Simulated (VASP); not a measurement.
Consider the following.

```xyz
8
Lattice="4.2175 0.0000 0.0000 0.0000 4.2175 0.0000 0.0000 0.0000 27.0416" Properties=species:S:1:pos:R:3 pbc="T T T"
Ca     0.0000     2.1088     9.0474
Ca     2.1088     0.0000    12.0297
Ca     0.0000     2.1088    15.0119
Ca     2.1088     0.0000    17.9941
Se     0.0000     2.1088    12.0297
Se     2.1088     0.0000     9.0474
Se     0.0000     2.1088    17.9941
Se     2.1088     0.0000    15.0119
```

Calculation: PBE GGA, VASP's PBE PAW potentials (set 64) (plane waves; VASP). Run with PREC = Normal, EDIFF = 1E-5, 400 eV cut-off, 5×5×1 Γ-centred mesh, Gaussian smearing of 0.050 eV, potentials Ca_sv Se.

Task: The ions are relaxed. What does this cell relax into?

Result: 
```xyz
8
Lattice="4.2175 0.0000 0.0000 0.0000 4.2175 0.0000 0.0000 0.0000 27.0416" Properties=species:S:1:pos:R:3 pbc="T T T"
Ca     4.2175     2.1088     9.1394
Ca     2.1088     4.2175    11.9902
Ca     0.0000     2.1088    15.0514
Ca     2.1088     4.2175    17.9022
Se     0.0000     2.1088    12.0529
Se     2.1088     4.2175     8.9823
Se     0.0000     2.1088    18.0593
Se     2.1088     4.2175    14.9887
```

Task: How much energy does the relaxation gain?

Result: The energy (σ→0) changes by -7.4 meV/atom, in 6 ionic steps.

The cell is a thin slab with vacuum, built from CaSe (rock salt): (100) face.
